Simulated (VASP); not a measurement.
Data:

```
Co3Ta
1.0
    3.53976     0.00000     0.00000
    0.00000     3.53976     0.00000
    0.00000     0.00000     3.53976
Ta Co
1 3
Direct
  0.00000   0.00000   0.00000
  0.00000   0.50000   0.50000
  0.50000   0.00000   0.50000
  0.50000   0.50000   0.00000
```

The numbers are results of PBEsol GGA, VASP's PBE PAW potentials (set 64) (plane waves; VASP), not measurements. Run with 300 eV cut-off, 9×9×9 Γ-centred mesh, Fermi-Dirac smearing of 0.10 eV, potentials Ta_pv Co.

At this cut-off the stress carries a Pulay error, which pulls relaxed volumes low. Energy and stress use the plane-wave basis of the starting cell. The run has a spin-polarised start.

Problem. The ions, cell shape and volume are relaxed. Predict the relaxed structure.

Solution. 
```
Co3Ta
1.0
    3.58649     0.00000     0.00000
    0.00000     3.58649     0.00000
    0.00000     0.00000     3.58649
Ta Co
1 3
Direct
  0.00000   0.00000   0.00000
  0.00000   0.50000   0.50000
  0.50000   0.00000   0.50000
  0.50000   0.50000   0.00000
```
Space group Pm-3m (221), at a tolerance of 0.03 Å. The cell ends with 0.00 μB, on the sites 0.00 0.00 0.00 0.00 μB.

Problem. How do energy and volume change from the first to the last step?

Solution. The energy (σ→0) changes by -14.9 meV/atom and the volume by +4.0 %, in 4 ionic steps.

```
step  E(σ→0) (eV)  max force (eV/Å)  pressure (GPa)  volume (Å³)
----  -----------  ----------------  --------------  -----------
1        -36.8322             0.000           11.97        44.35
2        -36.6448             0.000          -18.86        49.89
3        -36.8915             0.000           -0.24        46.17
4        -36.8916             0.000           -0.08        46.13
```

The structure comes from a computed database's TaCo3 entry, with the cell rescaled before the run, so the changes in energy and volume partly reflect that compressed start; how it stands against other phases isn't given here. This run relaxes it. Symmetry was kept, so distortions that lower it aren't found. The run is one of a series of settings (EDIFFG = -0.01, IBRION = 2, ISIF = 3, NSW = 50 against the base run), some of them coarse on purpose.
